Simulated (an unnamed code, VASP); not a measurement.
**FeSe2 (1T FeSe2 monolayer): VASP beside the unnamed code**

Aim: how closely do two programs agree when they are given the same cell, functional and k mesh? The cell is taken from a series of runs on this material, whose earlier steps may have relaxed, scaled, displaced or heated it; both programs get it as it stands.

Method: plane waves, with VASP 6.6.1 beside it; LDA, in the unnamed code.

**1. The structure**

The cell holds 3 atoms: 1 Fe and 2 Se. Cell: a = 3.242 Å, b = 3.242 Å, c = 30.480 Å, α = 90.0°, β = 90.0°, γ = 120.0°. It derives from FeSe2. Vacuum lies along c.

Structure file:

```cif
data_structure
_symmetry_space_group_name_H-M 'P 1'
_symmetry_Int_Tables_number 1
_cell_length_a 3.2420
_cell_length_b 3.2420
_cell_length_c 30.4800
_cell_angle_alpha 90.000
_cell_angle_beta 90.000
_cell_angle_gamma 120.000
_cell_volume 277.44
loop_
_atom_site_label
_atom_site_type_symbol
_atom_site_fract_x
_atom_site_fract_y
_atom_site_fract_z
_atom_site_occupancy
Fe1 Fe 0.00000 0.00000 0.26804 1
Se2 Se 0.33333 0.66667 0.31448 1
Se3 Se 0.66667 0.33333 0.22161 1
```

**2. The unnamed code: zone-centre phonons, LDA**

The unnamed code runs on its default PAW (the set named soft_2) files.

Second derivatives magnify differences that forces hide, and they need a tight electronic threshold.

input.yaml reads:

```yaml
crystal:
  lattice:
    - [3.2420047029, 0.0, 0.0]
    - [-1.6210023515, 2.8076584319, 0.0]
    - [0.0, 0.0, 30.4799998448]
  atoms:
    - { symbol: Fe, position: [0.0, 0.0, 0.2680446208], spin: 1.48 }
    - { symbol: Se, position: [0.3333333333, 0.6666666667, 0.314476765] }
    - { symbol: Se, position: [0.6666666667, 0.3333333333, 0.2216124766] }
  periodic: [true, true, false]
kpoints:
  mp_grid: { grid: [6, 6, 1] }
hamiltonian:
  xc: lda
scf:
  occupations: { method: gaussian, width: 0.15 }
output:
  eigenvalues: true
  populations: true
magnetization:
  spin_polarized: true
phonons:
  method: dfpt
  qmesh: [2, 2, 1]
  temperatures: { t_max: 1000, t_step: 50 }
  qpath:
    path:
      - [0.0, 0.0, 0.0]
      - [0.5, 0.0, 0.0]
      - [0.33333333, 0.33333333, 0.0]
      - [0.0, 0.0, 0.0]
    npoints: 10
```

Launch:

```console
> dft run input.yaml --threads 4 --pin off --max-ram 16384MiB --backend cpu --events-out ev --progress --plain --runs-dir out
```

Numbers of over 12 decimals in the logs are rounded to 6 here.

What it wrote:

```text
Warning: crystal.symmetry: narrowed to the stabiliser of the run's FFT grids — unitary ops 12 → 6. A phonons.method: dfpt run fills in the rows of the dynamical matrix that it does not solve by its symmetry operations, which is exact only for operations that map its FFT grids onto themselves: filled in by any other, the frequencies could depend on the order in which like atoms are typed, or, by more than the grids' own error, on where the crystal sits among the grids' points. Excluded: 6 operations. The run can therefore solve more perturbations, solve them on more k-points, or both, and cost more. [rest of the remark cut]
Engine: dft, aarch64-unknown-linux-gnu
Pseudopotentials: kind: paw
Pseudopotential: Fe, paw, valence charge 16, recommended cutoff 420 eV (normal), Fe.paw
Pseudopotential: Se, paw, valence charge 16, recommended cutoff 420 eV (normal), Se.paw
Functional definition: SPW92
  exchange = slater_x
  correlation = pw_c
Crystal: 3 atoms, lattice volume = 277.442 Å³
Basis set: ecut = 420 eV, 5525 PW (Γ), exchange–correlation on 48×48×432 points (8 copies of the dense FFT grid, shifted against one another)
Bands: 30, of which v1, the nominal top of the filled ones, is band 24 counted from 1 (23 counted from 0)
Symmetry: 12 space group operations
Space group: P-3m1 (ITA 164), of the structure as read, at distance tolerance 6.5e-5 Å
Magnetic group: BNS 164.85 (UNI 1315), of the structure as read, at distance tolerance 6.5e-5 Å
k-points: 7 of 36
Non-local potential: Fe, projectors of the file, l = 0: 3, l = 1: 2, l = 2: 3, l = 3: 1
Non-local potential: Se, projectors of the file, l = 0: 2, l = 1: 2, l = 2: 3, l = 3: 1
PAW form: soft (Blöchl's): semilocal exchange-correlation on the pseudo side does not see the compensation charge
PAW frozen core: Fe, regenerated for the run's functional, and the local potential with it (the file was generated under x = pbe(κ = 0.804, μ = 0.219515), c = pbe(β = 0.066725))
PAW frozen core: Se, regenerated for the run's functional, and the local potential with it (the file was generated under x = pbe(κ = 0.804, μ = 0.219515), c = pbe(β = 0.066725))
PAW one-centre angular grid: Fe, 590 points (default); XC on 64 Gauss nodes
PAW one-centre angular grid: Se, 590 points (default); XC on 64 Gauss nodes
Initial density: superposition of atomic densities (neutral atoms: chi_scale 0, normalization atom)
Starting moments: Σ|m| = 1.48 μB on 1 of 3 sites
Initial wavefunctions: pseudopotential atomic-orbital guess
Functional: x = slater, c = lda
SCF 1 converged in 14 iterations: F = -15187.250460 eV  dr2 = 1.83e-11
  greatest PAW one-centre occupation: 1.002 electrons in one spin orbital (limit 2), on the Fe atom at site 0 (counted from 0), in its partial waves of l = 1
[...]
k-points: 7 of 36 (irreducible under 6 space group operations, time reversal used)
Initial density: read from a saved state, or passed on in memory by an earlier SCF of this step, an earlier step, the calling program or the single point that the run made first
Starting moments: Σ|m| = 1.48 μB on 1 of 3 sites; this step starts from the density that it was given
iter 1 solved again at ethr=8.71e-7 eV; its pass at ethr=3.10e-3 eV (dr2=4.18e-4 eV) is discarded
SCF iter   1: F=—  HF=-15187.250474 eV  |F-HF|=—  |Δ(HF+E_count)|=         —  Δρ=2.08e-6 (↑1.04e-6 ↓2.08e-6)  dr2=1.32e-8  dr2_m=1.80e-9  M=1.555 μB ∫|m|=1.604 μB  β_m=0.65  ethr=8.71e-7  ⟨swp⟩=5.6  Hψ=4042  notcnv=0
eigensolver tolerance schedule: the retry pair's looser diagonalisation over-reported the residual by 31723.02 of it (diagonalisation noise at an unbounded share of the residual, at the tolerance the schedule requests for it); recorded, not acted on — ethr = c·dr2/N_el stays at c = 1.0e-1
preconditioner: auto → LDOS  [metal: Δε(μ)=0.146 eV  Ē_g=8.927 eV  σ=0.150 eV  W_gap=0.46  n_scr=14 (ndim 8)  ℏωp=10.0 eV  f_vac=0.783  D(μ)=1.65/eV (n_scr^D=10)]
spin=Collinear: LDOS preconditioning applied to the charge; magnetization (m = ρ↑ − ρ↓) channel mixes plain (no charge-response kernel on spin).
SCF iter   2: F=—  HF=-15187.250460 eV  |F-HF|=—  |Δ(HF+E_count)|=   1.37e-5  Δρ=2.18e-6 (↑1.86e-6 ↓2.18e-6)  dr2=3.30e-8  dr2_m=4.44e-10  M=1.555 μB ∫|m|=1.604 μB  β_m=0.30  ethr=2.75e-11  ⟨swp⟩=5.8  Hψ=1595  notcnv=0
SCF iter   3: F=—  HF=-15187.250460 eV  |F-HF|=—  |Δ(HF+E_count)|=   3.83e-9  Δρ=9.26e-7 (↑6.00e-7 ↓9.26e-7)  dr2=3.95e-9  dr2_m=1.90e-10  M=1.555 μB ∫|m|=1.604 μB  β_m=0.33  ethr=2.75e-11  ⟨swp⟩=2.9  Hψ=827  notcnv=0
SCF iter   4: F=—  HF=-15187.250460 eV  |F-HF|=—  |Δ(HF+E_count)|=  5.48e-10  Δρ=5.05e-7 (↑2.68e-7 ↓5.05e-7)  dr2=8.60e-10  dr2_m=9.15e-11  M=1.555 μB ∫|m|=1.604 μB  β_m=0.49  ethr=8.24e-12  ⟨swp⟩=3.2  Hψ=876  notcnv=0
SCF iter   5: F=—  HF=-15187.250460 eV  |F-HF|=—  |Δ(HF+E_count)|=  1.26e-10  Δρ=3.49e-7 (↑1.74e-7 ↓3.49e-7)  dr2=3.64e-10  dr2_m=5.01e-11  M=1.555 μB ∫|m|=1.604 μB  β_m=0.37  ethr=1.79e-12  ⟨swp⟩=2.0  Hψ=511  notcnv=0
SCF iter   6: F=—  HF=-15187.250460 eV  |F-HF|=—  |Δ(HF+E_count)|=  8.37e-11  Δρ=2.80e-7 (↑1.46e-7 ↓2.80e-7)  dr2=2.53e-10  dr2_m=3.06e-11  M=1.555 μB ∫|m|=1.604 μB  β_m=0.27  ethr=1.00e-12  ⟨swp⟩=2.0  Hψ=557  notcnv=0
SCF iter   7: F=—  HF=-15187.250460 eV  |F-HF|=—  |Δ(HF+E_count)|=  1.27e-10  Δρ=2.40e-7 (↑1.22e-7 ↓2.40e-7)  dr2=1.74e-10  dr2_m=2.33e-11  M=1.555 μB ∫|m|=1.604 μB  β_m=0.15  ethr=1.00e-12  ⟨swp⟩=1.9  Hψ=495  notcnv=0
SCF iter   8: F=—  HF=-15187.250460 eV  |F-HF|=—  |Δ(HF+E_count)|=  9.64e-11  Δρ=2.06e-7 (↑1.05e-7 ↓2.06e-7)  dr2=1.28e-10  dr2_m=1.73e-11  M=1.555 μB ∫|m|=1.604 μB  β_m=0.09  ethr=1.00e-12  ⟨swp⟩=1.8  Hψ=488  notcnv=0
SCF iter   9: F=—  HF=-15187.250460 eV  |F-HF|=—  |Δ(HF+E_count)|=  1.82e-12  Δρ=1.53e-7 (↑7.69e-8 ↓1.53e-7)  dr2=6.68e-11  dr2_m=9.50e-12  M=1.555 μB ∫|m|=1.604 μB  β_m=0.05  ethr=1.00e-12  ⟨swp⟩=1.8  Hψ=513  notcnv=0
SCF iter  10: F=-15187.250460 eV  HF=-15187.250460 eV  |F-HF|=6.91e-11  |Δ(HF+E_count)|=  7.28e-12  Δρ=1.61e-8 (↑5.56e-9 ↓1.61e-8)  dr2=4.48e-13  dr2_m=1.76e-13  M=1.555 μB ∫|m|=1.604 μB  ethr=1.00e-12  ⟨swp⟩=13.0  Hψ=3202  notcnv=0
SCF 2 converged in 10 iterations: F = -15187.250460 eV  dr2 = 4.48e-13
phonons: the bands overlap, so this run is a metal and interpolates without the dipole-dipole term. If the crystal is really an insulator or semiconductor, its LO-TO splitting is missing
NSCF: frozen V_eff on 7 k-points
WARN: eigensolver did not converge (σ=↑ k=0): 1 band(s) unlocked after 2 eigensolves, warm-restarted (20 sweeps on the last) at ethr=2.18e-12 eV (storage-precision floor; scheduled 1.00e-12 eV) (lowest unlocked band 29, counted from 0; max residual 1.90e-4 eV among the unlocked bands, 1.90e-4 eV over every band; other slots of this pass that fall short are told together in one closing line; warning suppressed until the next SCF loop or pass starts)
WARN: eigensolver did not converge in 8 slots of this pass, the one above among them; of largest residual over every band (σ=↓ k=4): 1 band(s) unlocked (lowest unlocked band 29, counted from 0; max residual 2.06e-2 eV among the unlocked bands, 2.06e-2 eV over every band); of lowest unlocked band (σ=↑ k=0): band 29
NSCF: frozen V_eff on 13 k-points
DFPT response loops at q = (0, 0, 0) (fractional): preconditioner auto → none (partly filled bands, converged f_vac=0.783); β = 0.30; Anderson in place of MSR1
NSCF: frozen V_eff on 26 k-points
DFPT response loops at q = (0, -0.5, 0) (fractional): mixed as the last ones told, above
SCF converged after 10 iterations
Magnetization: 1.5550 μB (24.7775 up, 23.2225 down)
Absolute magnetization: 1.6024 μB (∫|ρ↑−ρ↓|, with the PAW one-centre terms)
Spin contamination: 0.0329 ħ² per cell (⟨S²⟩ above its minimum at these occupations)
Per-site moments (μB) at R_I (Å): [(1.419110, 0.967967), (0.018460, 0.967967), (0.018460, 0.967967)]
Free energy (F): -15187.250460 eV
Harris-Foulkes:  -15187.250460 eV  (|F-HF|=6.91e-11)
Internal energy: -15187.231880 eV  (E = F + TS)
E sigma→0 (E₀):  -15187.241170 eV
Entropy (-TS):   -0.018580 eV (-6.193 meV/atom)
Fermi energy:    -5.207979 eV
--- Per-component energies (eV) ---
  E_band       = -1806.110105
  E_kinetic    = 593.849057
  E_local      = -148657.363651  (includes V_loc(G=0)·N_el)
  E_nonlocal   = -954.978051
  E_hartree    = 73717.472790
  E_xc         = -325.772438
  E_vxc        = -350.465893  (∫ρ·V_xc dr)
  E_paw        = -4959.768653  (= ΣΔE_a)
  E_vpaw       = 127.903181  (= ΣTr[D̂ρ^β])
  E_aug_tail   = -0.000414  (compensation charges beyond the density's cutoff)
  E_ewald      = 65394.493219
  E_core_change = 4.836260  (= ΣΔE_core)
  E_smearing   = -0.018580  (= −TS)
  E_closure    = -0.000000  (closes the sum)
  Σ components = -15187.250460   (vs F -15187.250460, Δ=0.00e0)
--- Band table (eV; the first three rows and the last of 14) ---
  k-point 0 ↑: bands = [... 20 lower, -7.3623, -7.1754, -6.8080, -4.2787, -4.2787, -2.4832, -2.4832, -0.8368 (-0.8372°), ... 2 higher]
  k-point 1 ↑: bands = [... 20 lower, -7.5507, -7.0393, -6.5651, -5.5174, -4.6481, -4.1197, -2.8452, -0.2640 (-0.2645°), ... 2 higher]
  k-point 2 ↑: bands = [... 20 lower, -7.4908, -7.4458, -7.2201, -6.1184, -5.6893, -4.0744, -3.0967, 0.1313 (0.1313°), ... 2 higher]
  k-point 6 ↓: bands = [... 20 lower, -8.0806, -8.0806, -5.4483, -5.0302, -5.0302, -3.6257, -3.6257, 0.9106, ... 2 higher]
  ° read free of the cell's end (the report's vacuum.weakly_bound_levels)
--- Phonons (Γ-DFPT): 6 representative perturbations + reference (Σ response iterations 74) ---
  ASR residual: 2.719e-5 → 0.000e0 eV/Å²; symmetrization residual: 1.808e-6 eV/Å²
  The last average, over the group as it would stand without the narrowing to the FFT grids, took up to 3.658e-8 eV/Å² of the zone centre's force constants
  ASR residual per site (eV/Å²): 2.72e-5 1.26e-5 1.25e-5
  Γ frequencies (cm⁻¹): 0.00 0.00 0.00 158.57 158.57 207.29 235.50 235.50 304.96
--- Phonons (arbitrary-q DFPT): 2 irreducible q on the 2×2×1 mesh ---
  q = [0.0000, 0.0000, 0.0000] (star 1, of the zone-centre solve; hermiticity 2.56e-7, symmetrization 1.70e-10, taken by the last average 2.59e-9): -0.00 -0.00 0.00 158.57 158.57 207.29 235.50 235.50 304.96
  q = [0.0000, -0.5000, 0.0000] (star 3, 9 solved perturbations in 117 linear systems a pass and spin channel, the states on 13 of 36 k-point pairs; hermiticity 7.79e-7, symmetrization 6.37e-12, taken by the last average 3.36e-9): -102.14 87.55 114.45 159.27 181.88 188.91 253.58 258.06 277.78
  sum rule: each row above includes the acoustic sum rule's correction from the zone centre's row sums; it moved no ω² by more than (0.36 cm⁻¹)²
  mesh force constants: q→R imaginary residual 2.83e-17; ASR residual 2.719e-5 → 0.000e0 eV/Å²; symmetrization residual 1.243e-14 eV/Å²
  interpolated dispersion: 31 rows × 9 modes
  density of states and harmonic sums: on the 22×22×1 q-mesh, interpolated from the force constants of a 2×2×1 supercell (no non-analytic term)
  largest difference from the sums on the solved wave vectors: F 1.87e-1 eV, S 2.49e-4 and C_V 6.56e-5 eV/K
  zero-point energy: 0.091588 eV/cell   skipped modes (ω ≤ 0): 41, of them read as no rigid motion or as one in doubt: 38 (7.748e-1 modes/cell left out, lowest -102.14 cm⁻¹)   left out of the sums: 8.68e-2 of the cell's modes: C_V's classical limit lies that fraction below 3 k_B per atom; for a crystal, a wire or a layer, F and S can be off by more, and a phonons.interpolated_qmesh denser along its periods is the remedy for the sampling
--- Löwdin populations: 3 sites ---
  site symbol       q [e]    m [muB]
     0     Fe     15.5393     1.4432
     1     Se     16.1159     0.0608
     2     Se     16.1159     0.0608
  spilling = 0.004767 (of n_electrons = 48.000000)
```

It took 3 min on 4 threads of Arm Neoverse V1, shared host; peak memory 2.5 GiB.

(Part 1 of 2 ends here.)

[Lines on the potential files, build, host, timing and source positions are cut from VASP's logs without a mark.]

[Logs are printed without paths, hosts, clocks, repeated set-up lines and the standing remarks that a program may print on its own settings, such as how far it seeks lower states.]

[Hosts, paths, dates, database ids (printed as entryN), source tags and the programs' standing remarks are cut or masked in the printed files.]

[VASP runs that did not converge can be left out without a line of their own.]
